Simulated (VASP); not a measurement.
Computed with r2SCAN meta-GGA, VASP's PBE PAW potentials (set 64) (plane waves; VASP).

VASP input:

**POSCAR**
```
PbI2
4.6279430
  0.4999999880  -0.8660254188   0.0000000000
  0.4999999880   0.8660254188   0.0000000000
  0.0000000000   0.0000000000   1.5705472879
Pb I
1 2
direct
  1.0000000000   0.0000000000   1.0000000000
  0.3333330000   0.6666670000   0.2561863709
  0.6666670000   0.3333330000   0.7438136291
```

### KPOINTS
```
Automatic mesh
0
Gamma
6 6 4
0 0 0
```

### INCAR
```
# general
SYSTEM  = PbI2
PREC    = Accurate
ENCUT   = 520   # plane-wave cut-off (eV)
LREAL   = F
LASPH   = T   # aspherical one-centre terms

# electronic loop
EDIFF   = 1E-7
NELM    = 100
ALGO    = Normal   # blocked Davidson
LMAXMIX = 4   # l cut-off of mixed one-centre charges
LMIXTAU = T

# smearing
ISMEAR  = -5   # tetrahedra, Bloechl

# functional
METAGGA = R2SCAN

# ions
ISIF    = 2   # forces and stress, cell fixed

# output
LWAVE   = F
LCHARG  = F
LORBIT  = 11
NEDOS   = 601

# other
LEFG    = T
```

KPOINTS_OPT:
```
k-points along high-symmetry lines
6
Line-mode
Reciprocal
  0.000000   0.000000   0.000000 ! GAMMA
  0.500000  -0.000000   0.000000 ! M

  0.500000  -0.000000   0.000000 ! M
  0.333333   0.333333   0.000000 ! K

  0.333333   0.333333   0.000000 ! K
  0.000000   0.000000   0.000000 ! GAMMA

  0.000000   0.000000   0.000000 ! GAMMA
  0.000000   0.000000   0.500000 ! A

  0.000000   0.000000   0.500000 ! A
  0.500000  -0.000000   0.500000 ! L

  0.500000  -0.000000   0.500000 ! L
  0.333333   0.333333   0.500000 ! H

  0.333333   0.333333   0.500000 ! H
  0.000000   0.000000   0.500000 ! A

  0.500000  -0.000000   0.500000 ! L
  0.500000  -0.000000   0.000000 ! M

  0.333333   0.333333   0.500000 ! H
  0.333333   0.333333   0.000000 ! K
```

POTCAR, in this order: Pb_d I (PBE.64 set). Program: vasp_std.

Output

OSZICAR:
```
       N       E                     dE             d eps       ncg     rms          rms(c)
DAV:   1     0.132416175432E+03    0.13242E+03   -0.11938E+04   864   0.138E+03
DAV:   2    -0.919419338769E+02   -0.22436E+03   -0.21921E+03  1010   0.326E+02
DAV:   3    -0.112920667812E+03   -0.20979E+02   -0.20857E+02  1096   0.109E+02
DAV:   4    -0.113578832324E+03   -0.65816E+00   -0.65728E+00  1158   0.246E+01
DAV:   5    -0.113591922239E+03   -0.13090E-01   -0.13089E-01  1072   0.290E+00    0.355E+00
DAV:   6    -0.110539156481E+03    0.30528E+01   -0.19120E+00   942   0.226E+01    0.312E+00
DAV:   7    -0.107573311965E+03    0.29658E+01   -0.80409E-01   866   0.749E+00    0.193E+00
DAV:   8    -0.107400784753E+03    0.17253E+00   -0.64416E-01   872   0.539E+00    0.411E-01
DAV:   9    -0.107653579161E+03   -0.25279E+00   -0.13083E-01   880   0.289E+00    0.444E-01
DAV:  10    -0.107671152293E+03   -0.17573E-01   -0.80096E-03   950   0.818E-01    0.360E-01
DAV:  11    -0.107673834046E+03   -0.26818E-02   -0.66397E-02   868   0.188E+00    0.250E-01
DAV:  12    -0.107681831990E+03   -0.79979E-02   -0.13909E-02   868   0.102E+00    0.107E-01
DAV:  13    -0.107690978911E+03   -0.91469E-02   -0.30945E-03   868   0.473E-01    0.886E-02
DAV:  14    -0.107687182072E+03    0.37968E-02   -0.56165E-03   868   0.664E-01    0.594E-02
DAV:  15    -0.107691432896E+03   -0.42508E-02   -0.21963E-03   868   0.436E-01    0.248E-02
DAV:  16    -0.107691685393E+03   -0.25250E-03   -0.31398E-04   880   0.163E-01    0.413E-02
DAV:  17    -0.107691814917E+03   -0.12952E-03   -0.43188E-05   878   0.671E-02    0.372E-02
DAV:  18    -0.107691816093E+03   -0.11764E-05   -0.10433E-05   894   0.355E-02    0.175E-02
DAV:  19    -0.107691792533E+03    0.23560E-04   -0.10954E-05   870   0.314E-02    0.134E-02
DAV:  20    -0.107691825366E+03   -0.32833E-04   -0.11135E-05   868   0.362E-02    0.754E-03
DAV:  21    -0.107691828642E+03   -0.32768E-05   -0.22644E-06   924   0.154E-02    0.594E-03
DAV:  22    -0.107691828657E+03   -0.14118E-07   -0.30492E-07   794   0.627E-03
   1 F= -.10769183E+03 E0= -.10769183E+03  d E =0.000000E+00
       N       E                     dE             ncg
       N       E                     dE             ncg
       N       E                     dE             ncg
```

**OUTCAR**
```
------------------------ aborting loop because EDIFF is reached ----------------------------------------
  FORCE on cell =-STRESS in cart. coord.  units (eV):
  Direction    XX          YY          ZZ          XY          YZ          ZX
  --------------------------------------------------------------------------------------
  Total        0.0010966      0.0010966      0.0257970      0.0000000     -0.0000000     -0.0000000
  in kB        0.0130321      0.0130322      0.3065734      0.0000000     -0.0000000     -0.0000000
  external PRESSURE =       0.1108792 kB  Pullay stress =       0.0000000 kB
  volume of cell :      134.82
      direct lattice vectors                 reciprocal lattice vectors
     2.313971444 -4.007916275  0.000000000     0.216078725 -0.124753105  0.000000000
     2.313971444  4.007916275  0.000000000     0.216078725  0.124753105  0.000000000
     0.000000000  0.000000000  7.268403327     0.000000000  0.000000000  0.137581798
 POSITION                                       TOTAL-FORCE (eV/Angst)
 -----------------------------------------------------------------------------------
      0.00000      0.00000      0.00000         0.000000     -0.000000      0.000000
      2.31397      1.33597      1.86207         0.000000      0.000000     -0.004222
      2.31397     -1.33597      5.40634        -0.000000      0.000000      0.004222
 -----------------------------------------------------------------------------------
    total drift:                               -0.000000     -0.000000      0.000000
  FREE ENERGIE OF THE ION-ELECTRON SYSTEM (eV)
  ---------------------------------------------------
  free  energy   TOTEN  =      -107.6918286566 eV

  energy  without entropy=     -107.6918286566  energy(sigma->0) =     -107.69182866

 total charge

# of ion       s       p       d       tot
------------------------------------------
    1        1.497   0.453   9.830  11.781
    2        1.513   2.809   0.010   4.331
    3        1.513   2.809   0.010   4.331
--------------------------------------------------
tot          4.522   6.071   9.850  20.443
```
(Selected blocks of OUTCAR.)

### OUTCAR
```
 val. band max:        1.6056072665   @ k =   0.0000   0.0000   0.5000

 cond. band min:       4.3491000873   @ k =   0.0000   0.0000   0.5000


 Fermi energy:         1.6140252352

 k-point     1 :       0.0000    0.0000    0.0000
  band No.  band energies     occupation
      1     -14.9616      2.00000
      2     -14.9616      2.00000
      3     -14.9495      2.00000
      4     -14.9423      2.00000
      5     -14.9422      2.00000
      6     -10.6512      2.00000
      7      -9.9916      2.00000
      8      -5.1785      2.00000
      9       0.7001      2.00000
     10       0.7110      2.00000
     11       0.7110      2.00000
     12       0.8416      2.00000
     13       0.8416      2.00000
     14       0.9817      2.00000
     15       4.5265      0.00000
     16       5.3538      0.00000
     17       5.3538      0.00000
     18       8.4486      0.00000

 k-point     2 :       0.1667   -0.0000    0.0000
  band No.  band energies     occupation
      1     -14.9705      2.00000
      2     -14.9591      2.00000
      3     -14.9473      2.00000
      4     -14.9434      2.00000
      5     -14.9409      2.00000
      6     -10.5337      2.00000
      7      -9.9380      2.00000
      8      -5.2777      2.00000
      9      -0.3351      2.00000
     10       0.2567      2.00000
     11       0.3310      2.00000
     12       0.9778      2.00000
     13       1.0263      2.00000
     14       1.4653      2.00000
     15       4.8949      0.00000
     16       5.3365      0.00000
     17       5.5401      0.00000
     18       8.6479      0.00000

 k-point     3 :       0.3333   -0.0000    0.0000
  band No.  band energies     occupation
      1     -14.9893      2.00000
      2     -14.9567      2.00000
      3     -14.9481      2.00000
      4     -14.9393      2.00000
      5     -14.9355      2.00000
      6     -10.2484      2.00000
      7      -9.8526      2.00000
      8      -5.5548      2.00000
      9      -0.9466      2.00000
...
```

Unless said otherwise, spin-orbit coupling is left out, though it shifts the bands of the heavy elements here.

The compound is PbI2 in the 1T layered structure. It was relaxed first, which changed the volume by +7 %.
